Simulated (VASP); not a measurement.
# DyTe (F-43m) in VASP: single point with PBE

Aim: the single point of DyTe with PBE.

All numbers are computed with VASP 6.6.1; they aren't measurements. Logs are shortened: lines on timing, memory, paths and dates and some standing lists are left out, and cuts for length are marked.

## Step 1: The cell of the first run

The structure is cubic, space group F-43m (No. 216). Conventional cell: a = 6.735 Å, b = 6.735 Å, c = 6.735 Å, α = 90.00°, β = 90.00°, γ = 90.00°. Within 3.8 Å of Dy (site symmetry -43m) lie 4 Te at 2.92 Å. Te (site symmetry -43m) has 4 Dy at 2.92 Å within 3.8 Å.

## Step 2: Single point, PBE, collinear spin, ferromagnetic start

Input file INCAR:

```
SYSTEM = DyTe
PREC     = Accurate       ! precision mode
ENCUT    = 600            ! plane-wave cutoff, eV
EDIFF    = 1E-6           ! SCF threshold, eV
ISMEAR   = -1             ! smearing method
SIGMA    = 0.05           ! smearing width, eV
LREAL    = .FALSE.        ! projectors in reciprocal space
LASPH    = .TRUE.         ! aspherical terms in the spheres
NELM     = 200            ! most SCF steps
ALGO     = Normal         ! electronic algorithm
ISIF     = 2              ! what is computed and relaxed
LWAVE    = .FALSE.        ! write WAVECAR
LCHARG   = .TRUE.         ! write CHGCAR
ISPIN    = 2              ! spin polarisation
MAGMOM   = 6.5 0          ! initial moments
LORBIT   = 11             ! projections on sites
LMAXMIX  = 6              ! l up to which the mixer works
GGA      = PE             ! functional
LELF     = .TRUE.         ! ELF
LVHAR    = .TRUE.       
NBANDS   = 24             ! bands
GGA_COMPAT= .FALSE.
```

Input file KPOINTS:

```
Automatic mesh
0
G
  7 7 7
  0 0 0
```

Input file POSCAR:

```
DyTe
1.0
    0.0000000000      3.3674145200      3.3674145200
    3.3674145200      0.0000000000      3.3674145200
    3.3674145200      3.3674145200      0.0000000000
Dy Te
1 1
Direct
    0.0000000000      0.0000000000      0.0000000000
    0.2500000000      0.2500000000      0.2500000000
```

Potentials or basis: VASP PAW PBE potentials, release 64 (Dy, Te).

Command:

```console
$ cat potpaw_PBE.64/Dy/POTCAR potpaw_PBE.64/Te/POTCAR > POTCAR
$ mpirun -np 1 vasp_std > vasp.out
```

OUTCAR:

```text
SYSTEM = DyTe
   PREC = Accurate
   ENCUT = 600
   EDIFF = 1E-6
   ISMEAR = -1
   LREAL = .FALSE.
   LASPH = .TRUE.
   NELM = 200
   ISIF = 2
   ISPIN = 2
   LORBIT = 11
   GGA = PE

 ion  position               nearest neighbor table
   1  0.000  0.000  0.000-   2 2.92   2 2.92   2 2.92   2 2.92
   2  0.250  0.250  0.250-   1 2.92   1 2.92   1 2.92   1 2.92

  LATTYP: Found a face centered cubic cell.
 ALAT       =     6.7348290400

  Lattice vectors:

 A1 = (   0.0000000000,   3.3674145200,   3.3674145200)
 A2 = (   3.3674145200,   0.0000000000,   3.3674145200)
 A3 = (   3.3674145200,   3.3674145200,   0.0000000000)

Analysis of symmetry for initial positions (statically):
=====================================================================
 Subroutine PRICEL returns:
 Original cell was already a primitive cell.

 Routine SETGRP: Setting up the symmetry group for a
 face centered cubic supercell.

 Subroutine GETGRP returns: Found 24 space group operations
 (whereof 24 operations were pure point group operations)
 out of a pool of 48 trial point group operations.

The static configuration has the point symmetry T_d .

Analysis of symmetry for dynamics (positions and initial velocities):
=====================================================================
 Subroutine PRICEL returns:
 Original cell was already a primitive cell.

 Routine SETGRP: Setting up the symmetry group for a
 face centered cubic supercell.

 Subroutine GETGRP returns: Found 24 space group operations
 (whereof 24 operations were pure point group operations)
 out of a pool of 48 trial point group operations.

The dynamic configuration has the point symmetry T_d .

Analysis of structural, dynamic, and magnetic symmetry:
=====================================================================
 Subroutine PRICEL returns:
 Original cell was already a primitive cell.

 Routine SETGRP: Setting up the symmetry group for a
 face centered cubic supercell.

 Subroutine GETGRP returns: Found 24 space group operations
 (whereof 24 operations were pure point group operations)
 out of a pool of 48 trial point group operations.

The overall configuration has the point symmetry T_d .

 Subroutine INISYM returns: Found 24 space group operations
 (whereof 24 operations are pure point group operations),
 and found     1 'primitive' translations

----------------------------------------------------------------------------------------

                                     Primitive cell

  volume of cell :      76.3695

  direct lattice vectors                    reciprocal lattice vectors
     0.000000000  3.367414520  3.367414520    -0.148481869  0.148481869  0.148481869
     3.367414520  0.000000000  3.367414520     0.148481869 -0.148481869  0.148481869
     3.367414520  3.367414520  0.000000000     0.148481869  0.148481869 -0.148481869

  length of vectors
     4.762243284  4.762243284  4.762243284     0.257178140  0.257178140  0.257178140

  position of ions in fractional coordinates (direct lattice)
     0.000000000  0.000000000  0.000000000
     0.250000000  0.250000000  0.250000000

  ion indices of the primitive-cell ions
   primitive index   ion index
                 1           1
                 2           2

----------------------------------------------------------------------------------------

 KPOINTS: Automatic mesh

Automatic generation of k-mesh.
 Grid dimensions read from file:
 generate k-points for:    7    7    7

 Generating k-lattice:

  Cartesian coordinates                     Fractional coordinates (reciprocal lattice)
    -0.021211696  0.021211696  0.021211696     0.142857143  0.000000000  0.000000000
     0.021211696 -0.021211696  0.021211696     0.000000000  0.142857143  0.000000000
     0.021211696  0.021211696 -0.021211696     0.000000000  0.000000000  0.142857143

  Length of vectors
     0.036739734  0.036739734  0.036739734

  Shift w.r.t. Gamma in fractional coordinates (k-lattice)
     0.000000000  0.000000000  0.000000000

 Subroutine IBZKPT returns following result:
 ===========================================

 Found     20 irreducible k-points:

 Following reciprocal coordinates:
            Coordinates               Weight
  0.000000  0.000000  0.000000      1.000000
  0.142857  0.000000  0.000000      8.000000
  0.285714  0.000000  0.000000      8.000000
  0.428571  0.000000  0.000000      8.000000
  0.142857  0.142857  0.000000      6.000000
  0.285714  0.142857  0.000000     24.000000
[... 12 lines left out ...]
 -0.428571  0.428571  0.142857     24.000000
 -0.285714  0.428571  0.142857     24.000000
   k-points           NKPTS =     20   k-points in BZ     NKDIM =     20   number of bands    NBANDS=     24
   number of dos      NEDOS =    301   number of ions     NIONS =      2
   total plane-waves  NPLWV =  64000
   dimension x,y,z NGX =    40 NGY =   40 NGZ =   40
   dimension x,y,z NGXF=    80 NGYF=   80 NGZF=   80
   ions per type =               1   1
   NGX,Y,Z   is equivalent  to a cutoff of  13.96, 13.96, 13.96 a.u.
   NGXF,Y,Z  is equivalent  to a cutoff of  27.93, 27.93, 27.93 a.u.
 SYSTEM =  DyTe
   PREC   = accura    normal or accurate (medium, high low for compatibility)
   ISTART =      0    job   : 0-new  1-cont  2-samecut
   ICHARG =      2    charge: 1-file 2-atom 10-const
   ISPIN  =      2    spin polarized calculation?
   LNONCOLLINEAR =      F non collinear calculations
   LSORBIT =      F    spin-orbit coupling
   LASPH  =      T    aspherical Exc in radial PAW
   ENCUT  =  600.0 eV  44.10 Ry    6.64 a.u.   9.51  9.51  9.51*2*pi/ulx,y,z
   NELM   =    200;   NELMIN=  2; NELMDL= -5     # of ELM steps
   EDIFF  = 0.1E-05   stopping-criterion for ELM
   LREAL  =      F    real-space projection
   EDIFFG = 0.1E-04   stopping-criterion for IOM
   NSW    =      0    number of steps for IOM
   IBRION =     -1    ionic relax: 0-MD 1-quasi-New 2-CG
   NFREE  =      0    steps in history (QN), initial steepest desc. (CG)
   ISIF   =      2    stress and relaxation
   ISYM   =      2    0-nonsym 1-usesym 2-fastsym
   POTIM  = 0.5000    time-step for ionic-motion
   TEBEG  =    0.0;   TEEND  =   0.0 temperature during run
   PSTRESS=    0.0 pullay stress
   NELECT =      26.0000    total number of electrons
   NUPDOWN=      -1.0000    fix difference up-down
   EMIN   =  10.00;   EMAX   =-10.00  energy-range for DOS
   EFERMI =   0.00;   METHOD = LEGACY
   ISMEAR =    -1;   SIGMA  =   0.05  broadening in eV -4-tet -1-fermi 0-gaus
   EFERMI_NEDOS =   21; number of points for ismear=-14 and -15
   IALGO  =     38    algorithm
   IMIX   =      4    mixing-type and parameters
     AMIX     =   0.40;   BMIX     =  1.00
     AMIX_MAG =   1.60;   BMIX_MAG =  1.00
  volume/ion in A,a.u.               =      38.18       257.68
  Fermi-wavevector in a.u.,A,eV,Ry     =   1.143122  2.160188 17.779122  1.306729
  Thomas-Fermi vector in A             =   2.279818
   LORBIT       =     11    0 simple, 1 ext, 2 COOP (PROOUT), +10 PAW based schemes
   GGA     = PE    functional components
   LHFCALC =     F    Hartree Fock is set to
   AEXX    =    0.0000 exact exchange contribution
   IVDW    =     0    specifies the selected vdW correction
   LEPSILON=     F    determine dielectric tensor
   LRPA    =     F    only Hartree local field effects (RPA)
 spin polarized calculation
  energy-cutoff  :      600.00
  volume of cell :       76.37
 maximum number of plane-waves:      2637
 NGX is ok and might be reduce to    40
   NGX = 19   NGY = 19   NGZ = 19

 number of electron      25.9999998 magnetization       4.6860678

 Free energy of the ion-electron system (eV)
  ---------------------------------------------------
  ext. energy  EPLUGINS =         0.00000000
  ---------------------------------------------------
  free energy    TOTEN  =       -13.03328769 eV

  energy without entropy =      -12.92916452  energy(sigma->0) =      -12.98122611

 E-fermi :   4.0974     XC(G=0):  -8.5896

 val. band max:        4.0973498302   @ k =   0.4286   0.2857   0.1429
 cond. band min:       4.0977706379   @ k =  -0.2857   0.2857   0.0000
 fundamental gap:      0.0004208077
 Fermi energy:         4.0973988366

 spin component 1

 k-point     1 :       0.0000    0.0000    0.0000
  band No.  band energies     occupation
      1     -43.3219      1.00000
      2     -19.3266      1.00000
      3     -19.3266      1.00000
      4     -19.3266      1.00000
      5      -8.2437      1.00000
      6       0.3735      1.00000
[... 16 lines left out ...]
     23      10.0735      0.00000
     24      10.0735      0.00000
[... 489 lines left out ...]
      1     -43.3200      1.00000
      2     -19.3949      1.00000
      3     -19.3589      1.00000
      4     -19.3470      1.00000
      5      -7.6003      1.00000
      6      -0.3208      1.00000
[... 16 lines left out ...]
     23      10.7210      0.00000
     24      11.3654      0.00000
 Fermi energy:         4.0973988366

 spin component 2

 k-point     1 :       0.0000    0.0000    0.0000
  band No.  band energies     occupation
      1     -41.3191      1.00000
      2     -17.8850      1.00000
      3     -17.8849      1.00000
      4     -17.8849      1.00000
      5      -8.2200      1.00000
      6       0.5934      1.00000
[... 16 lines left out ...]
     23      10.5544      0.00000
     24      10.5544      0.00000
[... 490 lines left out ...]
      2     -17.9772      1.00000
      3     -17.9255      1.00000
      4     -17.9108      1.00000
      5      -7.5584      1.00000
      6      -0.1293      1.00000
[... 16 lines left out ...]
     23      11.1748      0.00000
     24      11.6729      0.00000

------------------------ aborting loop because EDIFF is reached ----------------------------------------

  FORCE on cell =-STRESS in cart. coord.  units (eV):
  Direction    XX          YY          ZZ          XY          YZ          ZX
  --------------------------------------------------------------------------------------
  -------------------------------------------------------------------------------------
  Total        2.6310858      2.6310858      2.6310858     -0.0000000     -0.0000000      0.0000000
  in kB       55.1983198     55.1983198     55.1983198     -0.0000000     -0.0000000      0.0000000
  external PRESSURE =      55.1983198 kB  Pullay stress =       0.0000000 kB

 VOLUME and BASIS-vectors are now :
 -----------------------------------------------------------------------------
  energy-cutoff  :      600.00
  volume of cell :       76.37
      direct lattice vectors                 reciprocal lattice vectors
     0.000000000  3.367414520  3.367414520    -0.148481869  0.148481869  0.148481869
     3.367414520  0.000000000  3.367414520     0.148481869 -0.148481869  0.148481869
     3.367414520  3.367414520  0.000000000     0.148481869  0.148481869 -0.148481869

 POSITION                                       TOTAL-FORCE (eV/Angst)
 -----------------------------------------------------------------------------------
      0.00000      0.00000      0.00000        -0.000000     -0.000000     -0.000000
      1.68371      1.68371      1.68371         0.000000      0.000000      0.000000
 -----------------------------------------------------------------------------------
    total drift:                                0.000000      0.000000      0.000000

  FREE ENERGIE OF THE ION-ELECTRON SYSTEM (eV)
  ---------------------------------------------------
  free  energy   TOTEN  =       -13.0332876933 eV

  energy  without entropy=      -12.9291645170  energy(sigma->0) =      -12.98122611

 total charge

# of ion       s       p       d       f       tot
--------------------------------------------------
    1        2.091   5.870   0.459   9.446  17.866
    2        1.342   2.213   0.021   0.000   3.576
--------------------------------------------------
tot          3.433   8.082   0.480   9.446  21.442

 magnetization (x)

# of ion       s       p       d       f       tot
--------------------------------------------------
    1        0.005  -0.053   0.089   4.386   4.427
    2       -0.005  -0.029   0.007   0.000  -0.027
--------------------------------------------------
tot          0.000  -0.082   0.096   4.386   4.400
```

It took 3.3 min on 1 thread of Intel Xeon 8481C, shared host; peak memory 0.35 GiB.

Results:

- Free energy: -13.0333 eV
- Pressure: 5.5 GPa
- Net moment: 4.69 μB per cell
- Site moments: Dy +4.43; Te -0.03 μB
- Valence electrons inside the program's atomic spheres: Dy 17.87; Te 3.58

Levels at points of the mesh, in eV from the Fermi level:
Spin up:
```
           k point  band 13  band 14  band 15  band 16  band 17  band 18
(0.00, 0.00, 0.00)    -2.82    -2.82    -2.57     0.17     1.40     1.40
```
Spin down:
| k point | band 6 | band 7 | band 8 | band 9 | band 10 | band 11 | band 12 | band 13 | band 14 | band 15 |
| --- | --- | --- | --- | --- | --- | --- | --- | --- | --- | --- |
| (0.00, 0.00, 0.00) | -3.50 | -3.50 | -3.50 | -0.62 | 0.01 | 0.01 | 0.01 | 0.76 | 0.84 | 0.84 |

Caveat: the magnetic or orbital state may not be the lowest; the cell stands under pressure; spin-orbit coupling is left out, which moves the levels of the heavy elements; semilocal functionals describe open f shells poorly, which spoils levels, moments and volumes. The state reached can hang on the start; a lower one may exist.
